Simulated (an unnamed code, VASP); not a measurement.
# Cross-check of TiSe2 (1T-TiSe2 monolayer) between VASP and the unnamed code, part 2 of 2

Wanted: the spread between two codes on one cell, functional and k mesh. Of the first pair: The structure shown is the start of the unnamed-code relaxation below; VASP solves that cell, so the two are compared at the walk's first step.

VASP 6.6.1 and the unnamed code.

So far: Set-up; the unnamed code: relaxation, PBE with D3(BJ); VASP: single point, PBE with D3(BJ), start cell, pair 1.

## 3. VASP: single point, PBE with D3(BJ), start cell, pair 1 (continued)

Level of this step: PBE with D3(BJ), no spin polarisation; plane waves and PAW (Se, Ti_sv) (VASP).

Numbers of over 12 decimals in the logs are rounded to 6 here.

From OUTCAR (step 3):

```text
ion  position               nearest neighbor table
   1  0.667  0.333  0.455-   3 2.66   3 2.66   3 2.66
   2  0.333  0.667  0.545-   3 2.66   3 2.66   3 2.66
   3  0.000  0.000  0.500-   1 2.66   2 2.66   1 2.66   2 2.66   1 2.66   2 2.66

  LATTYP: Found a hexagonal cell.
 ALAT       =     3.5400000000
 C/A-ratio  =    10.6793610169

 Subroutine GETGRP returns: Found 12 space group operations
 (whereof 12 operations were pure point group operations)

The static configuration has the point symmetry D_3d.

 Found     19 irreducible k-points:

   k-points           NKPTS =     19   k-points in BZ     NKDIM =     19   number of bands    NBANDS=     18

   dimension x,y,z NGX =    24 NGY =   24 NGZ =  250
   dimension x,y,z NGXF=    48 NGYF=   48 NGZF=  500

   ENCUT  =  400.0 eV  29.40 Ry    5.42 a.u.   5.77  5.77 61.65*2*pi/ulx,y,z

   NELECT =      24.0000    total number of electrons

 k-points in reciprocal lattice and weights: Automatic mesh
   0.00000000  0.00000000  0.00000000       0.007
   0.08333333  0.00000000  0.00000000       0.042
   0.16666667 -0.00000000  0.00000000       0.042
   0.25000000 -0.00000000  0.00000000       0.042
   0.33333333  0.00000000  0.00000000       0.042
   0.41666667  0.00000000  0.00000000       0.042
   0.50000000 -0.00000000  0.00000000       0.021
   0.08333333  0.08333333  0.00000000       0.042
   0.16666667  0.08333333  0.00000000       0.083
[...]
0.33333333  0.25000000  0.00000000       0.083
   0.33333333  0.33333333  0.00000000       0.014

 dipolmoment           0.000000      0.000000     -0.000000 electrons x Angstroem

 average (electrostatic) potential at core
       1 -61.6402       2 -61.6402       3 -85.5865

 E-fermi :  -3.7529

 k-point     1 :       0.0000    0.0000    0.0000
  band No.  band energies     occupation
    ...
      6     -16.3906      2.00000
      7      -8.0398      2.00000
      8      -5.3747      2.00000
      9      -5.2999      2.00000
     10      -5.2999      2.00000
     11      -3.1607      0.00001
     12      -3.1583      0.00001
     13      -3.1583      0.00001
     14      -3.0841      0.00000
     15      -3.0841      0.00000
    ...

 k-point     2 :       0.0833    0.0000    0.0000
  band No.  band energies     occupation
    ...
      7      -7.9503      2.00000
      8      -5.7950      2.00000
      9      -5.2889      2.00000
     10      -4.9919      2.00000
     11      -3.9334      1.94731
     12      -3.5829      0.06454
     13      -3.1871      0.00002
     14      -2.7407      0.00000
     15      -2.7109      0.00000
     16      -1.0387      0.00000
    ...

 k-point     3 :       0.1667   -0.0000    0.0000
  band No.  band energies     occupation
    ...
      8      -6.2915      2.00000
      9      -5.2780      2.00000
     10      -5.0981      2.00000
     11      -4.8407      2.00000
     12      -3.9980      1.98525
     13      -3.2891      0.00019
     14      -2.5400      0.00000
     15      -2.4426      0.00000
     16      -1.4724      0.00000
     17      -0.8590      0.00000
    ...

 Edisp (eV)   -0.86340

  Total      -2.86143    -2.86143    -5.09581     0.00000     0.00000     0.00000
  in kB     -11.17398   -11.17398   -19.89931     0.00000     0.00000     0.00000
  external pressure =      -14.08 kB  Pullay stress =        0.00 kB

  energy-cutoff  :      400.00
  volume of cell :      410.29
      direct lattice vectors                 reciprocal lattice vectors
     3.540000000  0.000000000  0.000000000     0.282485876  0.163093293  0.000000000
    -1.770000000  3.065730000  0.000000000     0.000000000  0.326186585  0.000000000
     0.000000000  0.000000000 37.804938000     0.000000000  0.000000000  0.026451571

 POSITION                                       TOTAL-FORCE (eV/Angst)
 -----------------------------------------------------------------------------------
      1.77000      1.02191     17.20000        -0.000000     -0.000000      1.473360
     -0.00000      2.04382     20.60494         0.000000      0.000000     -1.473360
      0.00000      0.00000     18.90247        -0.000000      0.000000      0.000000
 -----------------------------------------------------------------------------------
    total drift:                                0.000000      0.000000      0.000000

  FREE ENERGIE OF THE ION-ELECTRON SYSTEM (eV)
  ---------------------------------------------------
  free  energy   TOTEN  =       -18.8455143788 eV

  energy  without entropy=      -18.8384475404  energy(sigma->0) =      -18.84198096

 vacuum level on the upper side and lower side of the slab         1.601         1.601

 total charge
# of ion       s       p       d       tot
------------------------------------------
    1        1.477   2.294   0.027   3.798
    2        1.477   2.294   0.027   3.798
    3        2.162   6.124   1.754  10.040
--------------------------------------------------
tot          5.117  10.711   1.808  17.636

[... 3 further parts left out ...]
```

This run has no spin polarisation, so a moment on Ti, if there is one, isn't seen.

## 4. Differences

Known differences besides the potentials themselves: the unnamed code cuts the interaction across the vacuum, VASP repeats the sheet with a dipole correction (LDIPOL); the data sets hold 44 valence electrons in the unnamed code (on its default PAW (the set named soft_2) files) and 24 in VASP; the cutoff is 420 eV in the unnamed code and 400 eV in VASP. Total energies have different zeros and are not compared.

Forces (eV/Å; atoms numbered as in POSCAR):

```
atom       unnamed x, y, z          VASP x, y, z
 Se1   0.000, 0.000, 1.490   0.000, 0.000, 1.473
 Se2  0.000, 0.000, -1.490  0.000, 0.000, -1.473
 Ti3   0.000, 0.000, 0.000   0.000, 0.000, 0.000
```

The forces differ by 7.9 meV/Å r.m.s., which is 1.1 % of the r.m.s. force of 0.695 eV/Å (both taken over all components). Where the cell holds vacuum, a pressure given here is an average over it and none of the material.

## 5. The unnamed code: relaxation, PBE with D3(BJ)

This run makes the geometry at which the two programs are then compared.

The structure compared here is the end of the unnamed-code relaxation.

This is the run of step 2 again, met here at its other cell.

## 6. VASP: single point, PBE with D3(BJ), relaxed cell, pair 2

The same cell, functional, mesh and smearing now go to VASP, with its own data sets.

INCAR reads:

```
SYSTEM = TiSe2
PREC = Accurate
ENCUT = 400
EDIFF = 1E-06
NELM = 120
ISMEAR = -1
SIGMA = 0.05
LREAL = .FALSE.
ALGO = Normal
GGA = PE
IVDW = 12
NBANDS = 18
LASPH = .TRUE.
LORBIT = 11
LWAVE = .FALSE.
LCHARG = .FALSE.
ISIF = 2
LDIPOL = .TRUE.
IDIPOL = 3
DIPOL = 0.5 0.5 0.5
LVHAR = .TRUE.
GGA_COMPAT = .FALSE.
NELMDL = -8
```

POSCAR reads:

```
TiSe2
1.0
    3.4807983687      0.0000000000      0.0000000000
   -1.7403991844      3.0144598128      0.0000000000
    0.0000000000      0.0000000000     37.8049375900
Se Ti
2 1
Direct
    0.6666666667      0.3333333333      0.4585649667
    0.3333333333      0.6666666667      0.5414350333
    0.0000000000      0.0000000000      0.5000000000
```

KPOINTS reads:

```
Automatic mesh
0
Gamma
12 12 1
0 0 0
```

The projector-augmented-wave data sets are Se and Ti_sv (PBE family, release 64).

Run with:

```console
> mpirun -np 1 vasp_std
```

What it wrote:

```text
[... set-up lines as in an earlier step ...]
 entering main loop
       N       E                     dE             d eps       ncg     rms          rms(c)
DAV:   1     0.159291554718E+03    0.15929E+03   -0.93377E+03   860   0.788E+02
DAV:   2     0.325233406970E+01   -0.15604E+03   -0.15081E+03   946   0.216E+02
DAV:   3    -0.202174588154E+02   -0.23470E+02   -0.23306E+02  1224   0.784E+01
DAV:   4    -0.211277735739E+02   -0.91031E+00   -0.90826E+00   948   0.150E+01
[...]
DAV:  25    -0.181829232390E+02   -0.31910E-05   -0.89248E-08   582   0.136E-03    0.558E-04
DAV:  26    -0.181829264326E+02   -0.31935E-05   -0.98610E-08   556   0.889E-04    0.185E-04
DAV:  27    -0.181829271847E+02   -0.75212E-06   -0.92225E-09   448   0.368E-04
   1 F= -.19103421E+02 E0= -.19099311E+02  d E =-.821883E-02
```

Parts of OUTCAR (step 6):

```text
 Edisp (eV)   -0.92049

  Total      -0.02894    -0.02894    -0.01840     0.00000     0.00000     0.00000
  in kB      -0.11687    -0.11687    -0.07431     0.00000     0.00000     0.00000
  external pressure =       -0.10 kB  Pullay stress =        0.00 kB

 POSITION                                       TOTAL-FORCE (eV/Angst)
 -----------------------------------------------------------------------------------
      1.74040      1.00482     17.33602        -0.000000      0.000000     -0.023897
     -0.00000      2.00964     20.46892         0.000000      0.000000      0.023897
      0.00000      0.00000     18.90247         0.000000      0.000000      0.000000
 -----------------------------------------------------------------------------------
    total drift:                                0.000000      0.000000     -0.000000

  FREE ENERGIE OF THE ION-ELECTRON SYSTEM (eV)
  ---------------------------------------------------
  free  energy   TOTEN  =       -19.1034207649 eV

  energy  without entropy=      -19.0952019342  energy(sigma->0) =      -19.09931135

[... 1 part as in an earlier step ...]

[... 2 further parts left out ...]
[key lines of the parts left out:]
E-fermi :  -3.6512
```

## 7. Comparison

What differs besides the data sets and the points named for the pairs above, as far as they apply: the data sets hold 44 valence electrons in the unnamed code (on its default PAW (the set named soft_2) files) and 24 in VASP. Total energies have different zeros and are not compared.

The largest component of a force difference here is 24 meV/Å. Where the cell holds vacuum, a pressure given here is an average over it and none of the material.

## 8. What came out

```
r.m.s. force difference (single point, PBE with D3(BJ), start cell, pair 1)   : 1.1 % of the r.m.s. force
r.m.s. force difference (single point, PBE with D3(BJ), relaxed cell, pair 2) : 11 meV/Å
```

**Reading.** The r.m.s. force difference is 11 meV/Å (single point, PBE with D3(BJ), relaxed cell, pair 2), within the 12 meV/Å picked in this series as the mark of a large difference. The data sets hold unlike numbers of valence electrons (44 in the unnamed code and 24 in VASP), so part of the differences may come from the potentials. How closely two codes agree says nothing of how well the functional describes the real material.

[Lines on the potential files, build, host, timing and source positions are cut from VASP's logs without a mark.]

[Logs are printed without paths, hosts, clocks, repeated set-up lines and the standing remarks that a program may print on its own settings, such as how far it seeks lower states.]

[Hosts, paths, dates, database ids (printed as entryN), source tags and the programs' standing remarks are cut or masked in the printed files.]

[VASP runs that did not converge can be left out without a line of their own.]
